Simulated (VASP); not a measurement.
# Na2Sc (P-3m1) in VASP: reference runs

How does Na2Sc come out in PBE? The cell is run as given.

Program: VASP 6.6.1. These are calculated values, not measurements. Logs are shortened: lines on timing, memory, paths and dates and some standing lists are left out, and cuts for length are marked.

**1. The structure**

It takes space group P-3m1 (No. 164, trigonal). Conventional cell: a = 3.373 Å, b = 3.373 Å, c = 5.630 Å, α = 90.00°, β = 90.00°, γ = 120.00°. Na (site symmetry 3m) has 3 Sc at 2.40 Å as nearest neighbours. Sc (site symmetry -3m) is surrounded by 6 Na at 2.40 Å.

The cell was built by a generator and needn't be a form met in nature.

**2. Single point, PBE**

INCAR reads:

```
SYSTEM = Na2Sc
PREC     = Accurate       ! precision mode
ENCUT    = 520            ! plane-wave cutoff, eV
EDIFF    = 1E-7           ! SCF threshold, eV
ISMEAR   = -1             ! smearing method
SIGMA    = 0.05           ! smearing width, eV
LREAL    = .False.        ! projectors in reciprocal space
LASPH    = .True.         ! aspherical terms in the spheres
NELM     = 80             ! most SCF steps
ALGO     = Normal         ! electronic algorithm
ISIF     = 2              ! what is computed and relaxed
LWAVE    = .False.        ! write WAVECAR
LCHARG   = .False.        ! write CHGCAR
GGA      = PE             ! functional
NBANDS   = 20             ! bands
```

KPOINTS reads:

```
Automatic mesh
0
Gamma
  9 9 5
  0 0 0
```

POSCAR reads:

```
Na2Sc
1.0
    3.3730850600      0.0000000000      0.0000000000
   -1.6865425300      2.9211773500      0.0000000000
    0.0000000000      0.0000000000      5.6300470300
Na Sc
2 1
Direct
    0.3333333300      0.6666666700      0.2500000000
    0.6666666700      0.3333333300      0.7500000000
    0.0000000000      0.0000000000      0.0000000000
```

Potentials or basis: VASP PAW PBE potentials, release 64 (Na_pv, Sc_sv).

Started as:

```
> cat potpaw_PBE.64/Na_pv/POTCAR potpaw_PBE.64/Sc_sv/POTCAR > POTCAR
> mpirun -np 1 vasp_std > vasp.out
```

OUTCAR:

```text
SYSTEM = Na2Sc
   PREC = Accurate
   ENCUT = 520
   EDIFF = 1E-7
   ISMEAR = -1
   LREAL = .False.
   LASPH = .True.
   NELM = 80
   ISIF = 2
   GGA = PE

 ion  position               nearest neighbor table
   1  0.333  0.667  0.250-   3 2.40   3 2.40   3 2.40
   2  0.667  0.333  0.750-   3 2.40   3 2.40   3 2.40
   3  0.000  0.000  0.000-   1 2.40   2 2.40   1 2.40   2 2.40   2 2.40   1 2.40

  LATTYP: Found a hexagonal cell.
 ALAT       =     3.3730850600
 C/A-ratio  =     1.6691091182

  Lattice vectors:

 A1 = (   3.3730850600,   0.0000000000,   0.0000000000)
 A2 = (  -1.6865425300,   2.9211773500,   0.0000000000)
 A3 = (   0.0000000000,   0.0000000000,   5.6300470300)

Analysis of symmetry for initial positions (statically):
=====================================================================
 Subroutine PRICEL returns:
 Original cell was already a primitive cell.

 Routine SETGRP: Setting up the symmetry group for a
 hexagonal supercell.

 Subroutine GETGRP returns: Found 12 space group operations
 (whereof 12 operations were pure point group operations)
 out of a pool of 24 trial point group operations.

The static configuration has the point symmetry D_3d.

Analysis of symmetry for dynamics (positions and initial velocities):
=====================================================================
 Subroutine PRICEL returns:
 Original cell was already a primitive cell.

 Routine SETGRP: Setting up the symmetry group for a
 hexagonal supercell.

 Subroutine GETGRP returns: Found 12 space group operations
 (whereof 12 operations were pure point group operations)
 out of a pool of 24 trial point group operations.

The dynamic configuration has the point symmetry D_3d.

 Subroutine INISYM returns: Found 12 space group operations
 (whereof 12 operations are pure point group operations),
 and found     1 'primitive' translations

----------------------------------------------------------------------------------------

                                     Primitive cell

  volume of cell :      55.4750

  direct lattice vectors                    reciprocal lattice vectors
     3.373085060  0.000000000  0.000000000     0.296464507  0.171163863  0.000000000
    -1.686542530  2.921177350  0.000000000     0.000000000  0.342327726  0.000000000
     0.000000000  0.000000000  5.630047030     0.000000000  0.000000000  0.177618410

  length of vectors
     3.373085060  3.373085059  5.630047030     0.342327726  0.342327726  0.177618410

  position of ions in fractional coordinates (direct lattice)
     0.333333330  0.666666670  0.250000000
     0.666666670  0.333333330  0.750000000
     0.000000000  0.000000000  0.000000000

  ion indices of the primitive-cell ions
   primitive index   ion index
                 1           1
                 2           2
                 3           3

----------------------------------------------------------------------------------------

 KPOINTS: Automatic mesh

Automatic generation of k-mesh.
 Grid dimensions read from file:
 generate k-points for:    9    9    5

 Generating k-lattice:

  Cartesian coordinates                     Fractional coordinates (reciprocal lattice)
     0.032940501  0.019018207  0.000000000     0.111111111 -0.000000000  0.000000000
     0.000000000  0.038036414  0.000000000     0.000000000  0.111111111  0.000000000
     0.000000000  0.000000000  0.035523682     0.000000000  0.000000000  0.200000000

  Length of vectors
     0.038036414  0.038036414  0.035523682

  Shift w.r.t. Gamma in fractional coordinates (k-lattice)
     0.000000000  0.000000000  0.000000000

 Subroutine IBZKPT returns following result:
 ===========================================

 Found     50 irreducible k-points:

 Following reciprocal coordinates:
            Coordinates               Weight
  0.000000  0.000000  0.000000      1.000000
  0.111111 -0.000000  0.000000      6.000000
  0.222222 -0.000000  0.000000      6.000000
  0.333333  0.000000  0.000000      6.000000
  0.444444 -0.000000  0.000000      6.000000
  0.111111  0.111111  0.000000      6.000000
[... 16 lines left out ...]
  0.222222  0.111111  0.200000     12.000000
 -0.111111  0.333333  0.200000     12.000000
 [... further k-points ...]
   k-points           NKPTS =     50   k-points in BZ     NKDIM =     50   number of bands    NBANDS=     20
   number of dos      NEDOS =    301   number of ions     NIONS =      3
   total plane-waves  NPLWV =  32928
   dimension x,y,z NGX =    28 NGY =   28 NGZ =   42
   dimension x,y,z NGXF=    56 NGYF=   56 NGZF=   84
   ions per type =               2   1
   NGX,Y,Z   is equivalent  to a cutoff of  13.80, 13.80, 12.40 a.u.
   NGXF,Y,Z  is equivalent  to a cutoff of  27.60, 27.60, 24.80 a.u.
 SYSTEM =  Na2Sc
   PREC   = accura    normal or accurate (medium, high low for compatibility)
   ISTART =      0    job   : 0-new  1-cont  2-samecut
   ICHARG =      2    charge: 1-file 2-atom 10-const
   ISPIN  =      1    spin polarized calculation?
   LNONCOLLINEAR =      F non collinear calculations
   LSORBIT =      F    spin-orbit coupling
   LASPH  =      T    aspherical Exc in radial PAW
   ENCUT  =  520.0 eV  38.22 Ry    6.18 a.u.   6.27  6.27 10.47*2*pi/ulx,y,z
   NELM   =     80;   NELMIN=  2; NELMDL= -5     # of ELM steps
   EDIFF  = 0.1E-06   stopping-criterion for ELM
   LREAL  =      F    real-space projection
   EDIFFG = 0.1E-05   stopping-criterion for IOM
   NSW    =      0    number of steps for IOM
   IBRION =     -1    ionic relax: 0-MD 1-quasi-New 2-CG
   NFREE  =      0    steps in history (QN), initial steepest desc. (CG)
   ISIF   =      2    stress and relaxation
   ISYM   =      2    0-nonsym 1-usesym 2-fastsym
   POTIM  = 0.5000    time-step for ionic-motion
   TEBEG  =    0.0;   TEEND  =   0.0 temperature during run
   PSTRESS=    0.0 pullay stress
   NELECT =      25.0000    total number of electrons
   NUPDOWN=      -1.0000    fix difference up-down
   EMIN   =  10.00;   EMAX   =-10.00  energy-range for DOS
   EFERMI =   0.00;   METHOD = LEGACY
   ISMEAR =    -1;   SIGMA  =   0.05  broadening in eV -4-tet -1-fermi 0-gaus
   EFERMI_NEDOS =   21; number of points for ismear=-14 and -15
   IALGO  =     38    algorithm
   IMIX   =      4    mixing-type and parameters
     AMIX     =   0.40;   BMIX     =  1.00
     AMIX_MAG =   1.60;   BMIX_MAG =  1.00
  volume/ion in A,a.u.               =      18.49       124.79
  Fermi-wavevector in a.u.,A,eV,Ry     =   1.255131  2.371854 21.433993  1.575354
  Thomas-Fermi vector in A             =   2.388903
   LORBIT       =      0    0 simple, 1 ext, 2 COOP (PROOUT), +10 PAW based schemes
   GGA     = PE    functional components
   LHFCALC =     F    Hartree Fock is set to
   AEXX    =    0.0000 exact exchange contribution
   IVDW    =     0    specifies the selected vdW correction
   LEPSILON=     F    determine dielectric tensor
   LRPA    =     F    only Hartree local field effects (RPA)
 non-spin polarized calculation
  energy-cutoff  :      520.00
  volume of cell :       55.47
 maximum number of plane-waves:      1521
 NGX is ok and might be reduce to    28
   NGX = 13   NGY = 13   NGZ = 21

 number of electron      24.9999993 magnetization

 Free energy of the ion-electron system (eV)
  ---------------------------------------------------
  ext. energy  EPLUGINS =         0.00000000
  ---------------------------------------------------
  free energy    TOTEN  =        -2.90856190 eV

  energy without entropy =       -2.87782045  energy(sigma->0) =       -2.89319118

 E-fermi :   3.8637     XC(G=0):  -9.3699

 val. band max:        3.8618219923   @ k =   0.0000   0.1111   0.2000
 cond. band min:       3.8677276352   @ k =   0.0000   0.0000   0.2000
 fundamental gap:      0.0059056429
 Fermi energy:         3.8636867486

 k-point     1 :       0.0000    0.0000    0.0000
  band No.  band energies     occupation
      1     -45.7066      2.00000
      2     -24.6785      2.00000
      3     -24.3117      2.00000
      4     -24.3117      2.00000
      5     -21.4135      2.00000
      6     -21.3690      2.00000
[... 12 lines left out ...]
     19      15.1241      0.00000
     20      15.2443      0.00000

 k-point     2 :       0.1111   -0.0000    0.0000
  band No.  band energies     occupation
      1     -45.7035      2.00000
      2     -24.6814      2.00000
      3     -24.3494      2.00000
      4     -24.3231      2.00000
      5     -21.4022      2.00000
      6     -21.3698      2.00000
[... 12 lines left out ...]
     19      13.3975      0.00000
     20      14.5736      0.00000

 k-point     3 :       0.2222   -0.0000    0.0000
  band No.  band energies     occupation
      1     -45.6956      2.00000
      2     -24.6892      2.00000
      3     -24.4429      2.00000
      4     -24.3517      2.00000
      5     -21.3904      2.00000
      6     -21.3752      2.00000
[... 12 lines left out ...]
     19      10.9744      0.00000
     20      13.6469      0.00000

 k-point     4 :       0.3333    0.0000    0.0000
  band No.  band energies     occupation
      1     -45.6866      2.00000
      2     -24.6994      2.00000
      3     -24.5448      2.00000
      4     -24.3838      2.00000
      5     -21.4126      2.00000
      6     -21.3727      2.00000
[... 12 lines left out ...]
     19       9.0138      0.00000
     20      12.4336      0.00000

 k-point     5 :       0.4444   -0.0000    0.0000
  band No.  band energies     occupation
      1     -45.6807      2.00000
      2     -24.7088      2.00000
      3     -24.6069      2.00000
      4     -24.4046      2.00000
      5     -21.4360      2.00000
      6     -21.3723      2.00000
[... 12 lines left out ...]
     19       8.2651      0.00000
     20      10.5415      0.00000
[... 353 lines left out ...]
      6     -21.3763      2.00000
[... 12 lines left out ...]
     19       8.8173      0.00000
     20      10.7551      0.00000

 k-point    22 :       0.1111    0.1111    0.2000
  band No.  band energies     occupation
      1     -45.6980      2.00000
      2     -24.6867      2.00000
      3     -24.4120      2.00000
      4     -24.3461      2.00000
      5     -21.3904      2.00000
      6     -21.3754      2.00000
[... 12 lines left out ...]
     19      12.1134      0.00000
     20      12.9058      0.00000

 k-point    23 :       0.2222    0.1111    0.2000
  band No.  band energies     occupation
      1     -45.6895      2.00000
      2     -24.6952      2.00000
      3     -24.5033      2.00000
      4     -24.3837      2.00000
      5     -21.3994      2.00000
      6     -21.3753      2.00000
[... 12 lines left out ...]
     19      10.3452      0.00000
     20      11.7489      0.00000

 k-point    24 :      -0.1111    0.3333    0.2000
  band No.  band energies     occupation
      1     -45.6895      2.00000
      2     -24.6950      2.00000
      3     -24.5030      2.00000
      4     -24.3836      2.00000
      5     -21.4045      2.00000
      6     -21.3901      2.00000
[... 12 lines left out ...]
     19      10.1630      0.00000
     20      11.3636      0.00000

 [... further k-points ...]
[... 5 lines left out ...]
  --------------------------------------------------------------------------------------
  -------------------------------------------------------------------------------------
  Total        9.8737061      9.8737061     10.8436472      0.0000000      0.0000000      0.0000000
  in kB      285.1632384    285.1632381    313.1761784      0.0000000      0.0000000      0.0000000
  external PRESSURE =     294.5008850 kB  Pullay stress =       0.0000000 kB

 VOLUME and BASIS-vectors are now :
 -----------------------------------------------------------------------------
  energy-cutoff  :      520.00
  volume of cell :       55.47
      direct lattice vectors                 reciprocal lattice vectors
     3.373085060  0.000000000  0.000000000     0.296464507  0.171163863  0.000000000
    -1.686542530  2.921177350  0.000000000     0.000000000  0.342327726  0.000000000
     0.000000000  0.000000000  5.630047030     0.000000000  0.000000000  0.177618410

 POSITION                                       TOTAL-FORCE (eV/Angst)
 -----------------------------------------------------------------------------------
     -0.00000      1.94745      1.40751         0.000000      0.000000      3.977599
      1.68654      0.97373      4.22254        -0.000000     -0.000000     -3.977599
      0.00000      0.00000      0.00000         0.000000      0.000000      0.000000
 -----------------------------------------------------------------------------------
    total drift:                                0.000000      0.000000      0.000000

  FREE ENERGIE OF THE ION-ELECTRON SYSTEM (eV)
  ---------------------------------------------------
  free  energy   TOTEN  =        -2.9085619019 eV

  energy  without entropy=       -2.8778204503  energy(sigma->0) =       -2.89319118
```

It took 32 s on 1 thread of Intel Xeon Platinum 8488C (Sapphire Rapids), shared host; peak memory 0.2 GiB.

What came out:

```
Free energy            : -2.9086 eV
Pressure               : 29.5 GPa
Largest force          : 3.978 eV/Å
Band gap on the k mesh : none (metal or under the smearing width)
```

Forces on the atoms (eV/Å):
```
Na   0.000  0.000  3.978
Na   0.000  0.000 -3.978
Sc   0.000  0.000  0.000
```

Levels at points of the mesh, in eV from the Fermi level:
```
           k point  band 10  band 11  band 12  band 13  band 14  band 15  band 16  band 17
(0.00, 0.00, 0.00)   -25.14    -4.86    -1.64     0.23     0.88     0.88     1.92     1.92
```

Caveat: the pressure on the cell as given is tens of GPa; forces of over 1 eV/Å show positions far from the minimum, so gaps and moduli don't describe the material at rest.
